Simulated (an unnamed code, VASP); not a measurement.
# ZrSe2 in two plane-wave programs

One calculation is typed for both programs; each brings its own data sets. How far apart do they land? Of the first pair: The structure shown is the start of the unnamed-code relaxation below; VASP solves that cell, so the two are compared at the walk's first step.

Main program and level: unnamed code; plane waves, with VASP 6.6.1 beside it; PBE.

**1. The structure**

The cell holds 3 atoms: 1 Zr and 2 Se. Its edges and angles: a = 3.654 Å, b = 3.654 Å, c = 29.947 Å, α = 90.0°, β = 90.0°, γ = 120.0°. Vacuum lies along c. The height across the vacuum is the one that the program set for its solve, not the one typed.

**2. The unnamed code: relaxation, PBE**

The unnamed code runs on its default PAW (the set named soft_2) files.

The two programs are compared at the cell with which this relaxation starts, whose forces are those of its first step.

File input.yaml:

```yaml
crystal:
  lattice:
    - [3.654, 0.0, 0.0]
    - [-1.827, 3.1644568254, 0.0]
    - [0.0, 0.0, 19.0734527815]
  atoms:
    - { symbol: Zr, position: [0.0, 0.0, 0.5] }
    - { symbol: Se, position: [0.3333333333, 0.6666666667, 0.5805688623] }
    - { symbol: Se, position: [0.6666666667, 0.3333333333, 0.4194311377] }
  periodic: [true, true, false]
kpoints:
  mp_grid: { grid: [6, 6, 1] }
hamiltonian:
  xc: pbe
scf:
  occupations: { method: fermi_dirac, width: 0.02 }
relax:
  f_tol: 0.01
  max_steps: 80
  cell: {}
```

Launch:

```console
dft run input.yaml --threads 8 --pin off --max-ram 14745MiB --backend cpu --events-out ev --progress --plain --runs-dir out
```

Numbers of over 12 decimals in the logs are rounded to 6 here.

The log of the run:

```text
Warning: crystal.periodic: the lattice vector that does not repeat stood 0.000° off the slab's normal, 19.073 Å along it as the deck builds it. The run solves the slab on a vector along the normal, 29.947 Å long, with every atom where it was (on the deck's vector they left 16.00 Å outside them, and the widest stretch free of ions among them is 1.54 Å). A fractional position that the run reports is one of the run's ce [...]
crystal.periodic: the lattice vector that does not repeat stood 0.000° off the slab's normal, 19.073 Å along it as the deck builds it. The run solves the slab on a vector along the normal, 29.947 Å long, with every atom where it was (on the deck's vector they left 16.00 Å outside them, and the widest stretch free of ions among them is 1.54 Å). A fractional position that the run reports is one of the run's cell, which [...]
Engine: dft, aarch64-unknown-linux-gnu
Pseudopotentials: kind: paw
Pseudopotential: Zr, paw, valence charge 12, recommended cutoff 420 eV (normal), Zr.paw
Pseudopotential: Se, paw, valence charge 16, recommended cutoff 420 eV (normal), Se.paw
Functional definition: PBE
  parameter kappa = 0.804
  parameter beta = 0.066725
  exchange = pbe_x(kappa = kappa, mu = beta*pi^2/3)
  correlation = pbe_c(beta = beta)
Crystal: 3 atoms, lattice volume = 346.274 Å³
Basis set: ecut = 420 eV, 6665 PW (Γ), exchange–correlation on 50×50×432 points (8 copies of the dense FFT grid, shifted against one another)
Bands: 27, of which v1, the nominal top of the filled ones, is band 22 counted from 1 (21 counted from 0)
Symmetry: 12 space group operations
Space group: P-3m1 (ITA 164), of the structure as read, at distance tolerance 7.0e-5 Å
k-points: 7 of 36
Non-local potential: Zr, projectors of the file, l = 0: 3, l = 1: 2, l = 2: 2, l = 3: 2
Non-local potential: Se, projectors of the file, l = 0: 2, l = 1: 2, l = 2: 3, l = 3: 1
PAW form: soft (Blöchl's): semilocal exchange-correlation on the pseudo side does not see the compensation charge
PAW one-centre angular grid: Zr, 590 points (default); XC on 64 Gauss nodes
PAW one-centre angular grid: Se, 590 points (default); XC on 64 Gauss nodes
Initial density: superposition of atomic densities (neutral atoms: chi_scale 0, normalization atom), corrected by the library's trained network
Initial wavefunctions: pseudopotential atomic-orbital guess
Functional: x = pbe(κ = 0.804, μ = 0.219515), c = pbe(β = 0.066725)
SCF iter   1: F=—  HF=-15125.808949 eV  |F-HF|=—  |Δ(HF+E_count)|=         —  Δρ=5.81e-4  dr2=1.26e-3  ethr=1.77e-3  ⟨swp⟩=13.1  Hψ=1157  notcnv=0
preconditioner: auto → Resta (q_TF=auto, 1.934 Å⁻¹)  ε∞=1.9  [insulator: Δε(μ)=0.286 eV  Ē_g=8.285 eV  σ=0.020 eV  W_gap=1.00  n_scr=18 (ndim 8)  ℏωp=8.0 eV  f_vac=0.774  D(μ)=0.01/eV (n_scr^D=0)  ε∞_Penn≈1.9  vacuum switching on, ρ_ref=5.0e-3 e/Å³]
[...]
SCF iter   3: F=—  HF=-15126.042240 eV  |F-HF|=—  |Δ(HF+E_count)|=   2.28e-3  Δρ=8.51e-4  dr2=3.95e-3  ethr=3.64e-5  ⟨swp⟩=3.6  Hψ=351  notcnv=0
SCF iter   4: F=—  HF=-15126.041894 eV  |F-HF|=—  |Δ(HF+E_count)|=   3.46e-4  Δρ=3.83e-4  dr2=7.75e-4  ethr=8.97e-6  ⟨swp⟩=1.9  Hψ=236  notcnv=0
SCF iter   5: F=—  HF=-15126.041855 eV  |F-HF|=—  |Δ(HF+E_count)|=   3.85e-5  Δρ=8.70e-5  dr2=3.07e-5  ethr=1.76e-6  ⟨swp⟩=3.0  Hψ=360  notcnv=0
SCF iter   6: F=—  HF=-15126.041932 eV  |F-HF|=—  |Δ(HF+E_count)|=   7.61e-5  Δρ=1.99e-5  dr2=3.74e-6  ethr=6.99e-8  ⟨swp⟩=2.9  Hψ=320  notcnv=0
SCF iter   7: F=-15126.041931 eV  HF=-15126.041931 eV  |F-HF|=6.25e-8  |Δ(HF+E_count)|=   8.09e-7  Δρ=5.27e-6  dr2=1.41e-7  ethr=6.82e-10  ⟨swp⟩=5.0  Hψ=1042  notcnv=0
SCF 3 converged in 7 iterations: F = -15126.041931 eV  dr2 = 1.41e-7
relax step   3: F+E_penalty+E_count = -15126.04193078 eV  Δ(F+E_penalty+E_count) = -1.712e-1 eV  max|allowed force component| = 8.672e-2 eV/Å  Δτ_max = 0.1498 Å  P = -0.363 N/m  Ω = 377.540 Å³  energy of the carried Pulay correction = -7.885e-4 eV  fix = [c, alpha, beta]  reactions: c -0.000 N/m  (7 SCF iters, dr2 threshold 3.00e-7 eV, accepted)
[...]
relax step   4: F+E_penalty+E_count = -15126.04302685 eV  Δ(F+E_penalty+E_count) = -1.096e-3 eV  max|allowed force component| = 1.907e-4 eV/Å  Δτ_max = 0.0062 Å  P = -0.050 N/m  Ω = 376.325 Å³  energy of the carried Pulay correction = -7.591e-4 eV  fix = [c, alpha, beta]  reactions: c -0.000 N/m  (5 SCF iters, dr2 threshold 3.00e-7 eV, accepted)
[...]
relax step   5: F+E_penalty+E_count = -15126.04306280 eV  Δ(F+E_penalty+E_count) = -3.595e-5 eV  max|allowed force component| = 4.371e-4 eV/Å  Δτ_max = 0.0010 Å  P = -0.002 N/m  Ω = 375.872 Å³  energy of the carried Pulay correction = -7.482e-4 eV  fix = [c, alpha, beta]  reactions: c -0.000 N/m  (5 SCF iters, dr2 threshold 3.72e-9 eV, accepted)
[...]
relax step   6: F+E_penalty+E_count = -15126.04377556 eV  Δ(F+E_penalty+E_count) = -7.128e-4 eV  max|allowed force component| = 7.436e-5 eV/Å  Δτ_max = 0.0000 Å  P = -0.002 N/m  Ω = 375.872 Å³  fix = [c, alpha, beta]  reactions: c -0.000 N/m  stress off target by 2.08e-3 N/m on what of the cell is left free  SCF on the basis re-selected at this cell (its energy is not comparable with the rows above)  (8 SCF iters)
basis re-selected at this cell: Δ(F+E_penalty+E_count) = -7.128e-4 eV, ΔP = -0.000 N/m vs the last step (what re-selecting the basis moved, of the pressure what is left beyond the Pulay correction that the steps carried, after the strain that the cell walked since its last selection, with what the two solves' SCF thresholds leave and, on support functions, any second-order correction that the steps lacked; it is no measure of the basis error at this ecutwfc). The dense FFT grid was sized anew with the basis: this SCF ran on 27×27×216 points, the steps before it on 25×25×216, so part of this shift can come from that change (see relax.cell in the input reference). [rest of the remark cut]
SCF converged after 8 iterations
Free energy (F): -15126.043776 eV
Harris-Foulkes:  -15126.043776 eV  (|F-HF|=3.27e-11)
Internal energy: -15126.043775 eV  (E = F + TS)
E sigma→0 (E₀):  -15126.043775 eV
Entropy (-TS):   -0.000000 eV (-0.000 meV/atom)
Fermi energy:    -5.382591 eV
--- Per-component energies (eV) ---
  E_band       = -1523.615694
  E_kinetic    = 569.056667
  E_local      = -87172.091842  (includes V_loc(G=0)·N_el)
  E_nonlocal   = -1114.196397
  E_hartree    = 43110.895021
  E_xc         = -370.642083
  E_vxc        = -387.869964  (∫ρ·V_xc dr)
  E_paw        = -6775.240805  (= ΣΔE_a)
  E_vpaw       = 359.697069  (= ΣTr[D̂ρ^β])
  E_aug_tail   = -0.001173  (compensation charges beyond the density's cutoff)
  E_ewald      = 36626.176837
  E_smearing   = -0.000000  (= −TS)
  E_closure    = 0.000000  (closes the sum)
  Σ components = -15126.043776   (vs F -15126.043776, Δ=0.00e0)
--- Forces (eV/Å), atoms counted from 1 ---
  atom   1  Zr     0.00000000     0.00000000     0.00000000
  atom   2  Se     0.00000000    -0.00000000    -0.00007436
  atom   3  Se    -0.00000000     0.00000000     0.00007436
  max |Σ_I F_I| component: 4.63e-18 eV/Å
--- 2D stress c σ (N/m, compression-positive) ---
       -0.002083       0.000000       0.000000
       -0.000000      -0.002083      -0.000000
        0.000000      -0.000000      -0.000000
  P = ½ c Tr σ = -0.0021 N/m
--- Relaxed structure (5 steps of the walk, 5 accepted, 1 SCFs on fresh bases) ---
  F+E_penalty+E_count = -15126.04377556 eV   max|allowed force component| = 7.436e-5 eV/Å   (the final SCF, on the basis selected at the relaxed cell)
  cell:  # Å, volume = 375.8722 Å³
    - [3.806964, 0.0, 0]
    - [-1.903482, 3.296928, 0]
    - [0, 0, 29.946906]
  atoms:
    - { symbol: Zr, position: [0, 0, 0.318454] }
    - { symbol: Se, position: [0.333333, 0.666667, 0.371117] }
    - { symbol: Se, position: [0.666667, 0.333333, 0.265792] }
```

It took 3.5 s on 8 threads of Arm Neoverse V2, shared host; peak memory 0.76 GiB.

In the SCF lines HF is the Harris–Foulkes energy and dr2 the Hartree energy of the density residual, in eV; the loop may stop once dr2 is under the threshold and the program's other checks hold. Hψ counts applications of the Hamiltonian.

**3. VASP: single point, PBE, start cell, pair 1**

The same cell, functional, mesh and smearing now go to VASP, with its own data sets.

Lines of VASP's logs that name or quote its potential files are left out.

File INCAR:

```
SYSTEM = ZrSe2
PREC = Accurate
ENCUT = 400
EDIFF = 1E-06
NELM = 120
ISMEAR = -1
SIGMA = 0.02
LREAL = .FALSE.
ALGO = Normal
GGA = PE
NBANDS = 18
LASPH = .TRUE.
LORBIT = 11
LWAVE = .FALSE.
LCHARG = .FALSE.
ISIF = 2
LDIPOL = .TRUE.
IDIPOL = 3
DIPOL = 0.5 0.5 0.318
LVHAR = .TRUE.
GGA_COMPAT = .FALSE.
EFERMI = MIDGAP
NELMDL = -8
```

File POSCAR:

```
ZrSe2
1.0
    3.6540000000      0.0000000000      0.0000000000
   -1.8270000000      3.1644570000      0.0000000000
    0.0000000000      0.0000000000     29.9469060000
Zr Se
1 2
Direct
    0.0000000000      0.0000000000      0.3184544674
    0.3333333333      0.6666666667      0.3697695014
    0.6666666667      0.3333333333      0.2671394334
```

File KPOINTS:

```
Automatic mesh
0
Gamma
6 6 1
0 0 0
```

The projector-augmented-wave data sets are Zr_sv and Se (PBE family, release 64).

Launch:

```console
mpirun -np 1 vasp_std
```

The log of the run:

```text
[banner, memory and clock lines left out]
running    1 mpi-ranks, on    1 nodes
 distrk:  each k-point on    1 cores,    1 groups
 distr:  one band on    1 cores,    1 groups

 POSCAR found type information on POSCAR ZrSe
 POSCAR found :  2 types and       3 ions
 LDA part: xc-table for (Slater+PW92), standard interpolation
 POSCAR, INCAR and KPOINTS ok, starting setup
 FFT: planning ... GRIDC
 FFT: planning ... GRID_SOFT
 FFT: planning ... GRID
 WAVECAR not read
 entering main loop
       N       E                     dE             d eps       ncg     rms          rms(c)
DAV:   1     0.140715441572E+03    0.14072E+03   -0.91994E+03   332   0.791E+02
DAV:   2    -0.384547122064E+01   -0.14456E+03   -0.14216E+03   352   0.193E+02
DAV:   3    -0.203722879157E+02   -0.16527E+02   -0.16486E+02   460   0.587E+01
DAV:   4    -0.206922621159E+02   -0.31997E+00   -0.31946E+00   360   0.858E+00
DAV:   5    -0.207057291688E+02   -0.13467E-01   -0.13462E-01   398   0.130E+00
DAV:   6    -0.207059329997E+02   -0.20383E-03   -0.20380E-03   360   0.191E-01
DAV:   7    -0.207059386545E+02   -0.56548E-05   -0.56545E-05   400   0.276E-02
DAV:   8    -0.207059387169E+02   -0.62377E-07   -0.62342E-07   312   0.342E-03    0.160E+01
DAV:   9    -0.194141741055E+02    0.12918E+01   -0.42509E+00   278   0.119E+01    0.665E+00
DAV:  10    -0.193296608292E+02    0.84513E-01   -0.55799E-01   350   0.401E+00    0.215E+00
DAV:  11    -0.193308488449E+02   -0.11880E-02   -0.67039E-02   342   0.145E+00    0.505E-01
DAV:  12    -0.193281259447E+02    0.27229E-02   -0.71375E-03   364   0.603E-01    0.168E-01
DAV:  13    -0.193270576993E+02    0.10682E-02   -0.15481E-03   374   0.239E-01    0.801E-02
DAV:  14    -0.193270044970E+02    0.53202E-04   -0.67593E-05   356   0.583E-02    0.321E-02
[...]
DAV:  18    -0.193274434862E+02   -0.14819E-03   -0.43722E-06   330   0.906E-03    0.335E-03
DAV:  19    -0.193274948641E+02   -0.51378E-04   -0.56006E-06   320   0.647E-03    0.500E-03
DAV:  20    -0.193275222946E+02   -0.27430E-04   -0.91467E-07   258   0.335E-03    0.674E-04
DAV:  21    -0.193275431485E+02   -0.20854E-04   -0.88011E-07   250   0.251E-03    0.952E-04
DAV:  22    -0.193275546861E+02   -0.11538E-04   -0.53889E-07   248   0.172E-03    0.655E-04
DAV:  23    -0.193275606130E+02   -0.59269E-05   -0.19209E-07   278   0.111E-03    0.458E-04
DAV:  24    -0.193275622074E+02   -0.15944E-05   -0.31302E-08   264   0.522E-04    0.330E-04
DAV:  25    -0.193275630038E+02   -0.79642E-06   -0.78405E-09   226   0.301E-04
   1 F= -.19327563E+02 E0= -.19327541E+02  d E =-.444158E-04
```

(Part 1 of 2 ends here.)

[Lines on the potential files, build, host, timing and source positions are cut from VASP's logs without a mark.]

[Logs are printed without paths, hosts, clocks, repeated set-up lines and the standing remarks that a program may print on its own settings, such as how far it seeks lower states.]

[Hosts, paths, dates, database ids (printed as entryN), source tags and the programs' standing remarks are cut or masked in the printed files.]

[VASP runs that did not converge can be left out without a line of their own.]
